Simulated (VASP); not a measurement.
Computed results, one entry a study.

**In2Se2 monolayer: relaxation and electronic structure**

The cell holds 4 atoms: 2 Se and 2 In. Its edges and angles: a = 3.968 Å, b = 3.968 Å, c = 23.143 Å, α = 90.0°, β = 90.0°, γ = 120.0°. Vacuum lies along c.

```xyz
4
Lattice="3.9677 0.0000 0.0000 -1.9838 3.4361 0.0000 0.0000 0.0000 23.1429" Properties=species:S:1:pos:R:3
Se    0.0000    2.2907    8.8845
Se    0.0000    2.2907   14.2584
In    0.0000    0.0000   10.1985
In    0.0000    0.0000   12.9444
```

| Item | Value |
| --- | --- |
| method | PBEsol with D3(BJ); plane waves and PAW (Se, In) (and 1 further level or step) |
| program | VASP 6.6.1 |
| settings of one run | PAW datasets (Se, In), PAW release PBE 64, 12×12×1 k-mesh, ENCUT 400 eV, ISMEAR -1, SIGMA 0.05 eV |
| notes | Values taken over the cell’s volume include its vacuum. Semilocal band edges put the ionisation potential too low and the gap too small. |
| ionisation potential of the clean slab | 6.10 eV |
| polarisability per area of the slab or monolayer | 0.576 Å |

The ionisation potential is 6.10 eV at both faces. The atom that ends on top (Se) moved outwards by 0.12 Å, counted from the mean of all atoms.

Measured cost of this study's runs, whether or not they are used above (VASP, PBEsol+D3(BJ), InSe, 4 atoms, k-mesh 12×12×1), all on 2 MPI ranks of Intel Xeon 6975P-C (Granite Rapids), shared host:

| run | cutoff | runs | wall time |
| --- | --- | --- | --- |
| cell relaxation | 400 eV | 1 | 53 s |
| SCF and DOS | 300 eV | 1 | 15 s |
| SCF | 300 eV | 2 | 11 s each |

[Lines on the potential files, build, host, timing and source positions are cut from VASP's logs without a mark.]

[Logs are printed without paths, hosts, clocks, repeated set-up lines and the standing remarks that a program may print on its own settings, such as how far it seeks lower states.]

[Hosts, paths, dates, database ids (printed as entryN), source tags and the programs' standing remarks are cut or masked in the printed files.]

[Runs that stopped without an error message from VASP are left out.]

[In band tables of VASP the shares of atoms and orbitals are scaled to a sum of 1 inside the atoms' spheres.]
